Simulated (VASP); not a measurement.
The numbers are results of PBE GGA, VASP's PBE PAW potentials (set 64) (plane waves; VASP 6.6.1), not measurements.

VASP input:

File POSCAR:
```
VN
2.948850
  0.0000000000   0.7071068383   0.7071068383
  0.7071068383   0.0000000000   0.7071068383
  0.7071068383   0.7071068383   0.0000000000
V N
1 1
direct
  0.0000000000   0.0000000000   0.0000000000
  0.5000000000   0.5000000000   0.5000000000
```

**INCAR**
```
SYSTEM = VN
PREC = Accurate
ENCUT = 400
EDIFF = 1E-6
NELM = 100
ALGO = Normal
LREAL = .FALSE.
LASPH = .TRUE.
ISMEAR = 0
SIGMA = 0.2
GGA = PE
LMAXMIX = 4
LWAVE = .FALSE.
LCHARG = .FALSE.
ISIF = 2
```

**KPOINTS**
```
Regular mesh
0
Gamma
  11 11 11
0 0 0
```

POTCAR, in this order: V_sv N (PBE.64 set). Program: vasp_std.

At this cut-off the stress carries a Pulay error, which pulls relaxed volumes low.

What does the run give for the energy per atom (σ→0), pressure, band gap (on the k-mesh)?

The energy per atom (σ→0) comes out as -9.637 eV/atom and the band gap (on the k-mesh) comes out as none (metal, semimetal or under 0.01 eV). The pressure is -15.64 GPa.

### OSZICAR
```
...
DAV:   8    -0.193105987339E+02    0.14840E+00   -0.83745E-01  1564   0.133E+01    0.130E+00
DAV:   9    -0.192952465431E+02    0.15352E-01   -0.45998E-02  1569   0.298E+00    0.392E-01
DAV:  10    -0.192937467672E+02    0.14998E-02   -0.51738E-03  1938   0.949E-01    0.331E-01
DAV:  11    -0.192934242819E+02    0.32249E-03   -0.33269E-03  1471   0.784E-01    0.194E-01
DAV:  12    -0.192933361521E+02    0.88130E-04   -0.24248E-04  1466   0.226E-01    0.676E-02
DAV:  13    -0.192933301384E+02    0.60137E-05   -0.55567E-05  1531   0.891E-02    0.689E-03
DAV:  14    -0.192933297495E+02    0.38886E-06   -0.15400E-06   991   0.170E-02
   1 F= -.19293330E+02 E0= -.19274616E+02  d E =-.374284E-01
```

The structure comes from a computed database's VN entry; how it stands against other phases isn't given here. The cell was scaled from that entry and not relaxed at this level; the negative pressure shows that it is stretched and would shrink if relaxed. The run is not spin-polarised, so no magnetic state was tried. VASP warned that the highest band is occupied, so more bands are needed.
